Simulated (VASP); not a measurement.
VASP input:

INCAR:
```
LWAVE  =  F
LCHARG  =  F
SYSTEM  =  ScIn3
SIGMA  =  0.1   ! width (eV)
LASPH  =  T   ! aspherical one-centre terms
MAGMOM  =  12*0.0
PREC  =  Accurate
GGA_COMPAT  =  F
ALGO  =  Normal   ! blocked Davidson
ENCUT  =  300   ! plane-wave cut-off (eV)
LORBIT  =  11
LMAXMIX  =  4
GGA  =  PS
LNONCOLLINEAR  =  T
LREAL  =  F   ! projection in real space or not
EDIFF  =  1E-6   ! SCF stop (eV)
LSORBIT  =  T
ISIF  =  2   ! forces and stress, cell fixed
ISMEAR  =  -1
NELM  =  100   ! most electronic steps
```

### POSCAR
```
ScIn3
1
    4.4956900000     0.0000000000     0.0000000000
    0.0000000000     4.4956900000     0.0000000000
    0.0000000000     0.0000000000     4.4956900000
Sc In
1 3
Direct
  0.0000000000   0.0000000000   0.0000000000
  0.0000000000   0.5000000000   0.5000000000
  0.5000000000   0.0000000000   0.5000000000
  0.5000000000   0.5000000000   0.0000000000
```

### KPOINTS
```
Automatic
0
gamma
  6 6 6
```

POTCAR, in this order: Sc_sv In_d (PBE.64 set). Program: vasp_ncl.

Question: Write an equivalent input for the unnamed code.

Answer: One equivalent input (not run):
Unnamed-code input:
```yaml
crystal:
  lattice:
    - [4.4956900, 0.0000000, 0.0000000]
    - [0.0000000, 4.4956900, 0.0000000]
    - [0.0000000, 0.0000000, 4.4956900]
  atoms:
    - { symbol: Sc, position: [0.0000000, 0.0000000, 0.0000000] }
    - { symbol: In, position: [0.0000000, 0.5000000, 0.5000000] }
    - { symbol: In, position: [0.5000000, 0.0000000, 0.5000000] }
    - { symbol: In, position: [0.5000000, 0.5000000, 0.0000000] }
kpoints:
  mp_grid: { grid: [6, 6, 6] }
hamiltonian:
  xc: pbesol
  pseudopotentials: { kind: paw }
magnetization: { noncollinear: true, spin_orbit: true }
scf:
  occupations: { method: fermi_dirac, width: 0.1 }
  max_iter: 100
output: { forces: true, stress: true, eigenvalues: true }
```
What does not carry over: each code has its own PAW files, so the cut-off isn't converted (ENCUT is set for VASP's; basis.ecutwfc is left out, and the unnamed code then takes the one that its files recommend); the unnamed code stops its SCF on the density residual and VASP on the energy change (EDIFF).

The structure comes from a computed database's ScIn3 entry (Pm-3m); how it stands against other phases isn't given here. The cell was not relaxed at this level. The run is one of a series of settings (GGA_COMPAT = .FALSE., LNONCOLLINEAR = .TRUE., LSORBIT = .TRUE., MAGMOM = 0.0 0.0 0.0 0.0 0.0 0.0 0.0 0.0 0.0 0.0 0.0 0.0, program vasp_ncl against the base run), some of them coarse on purpose.
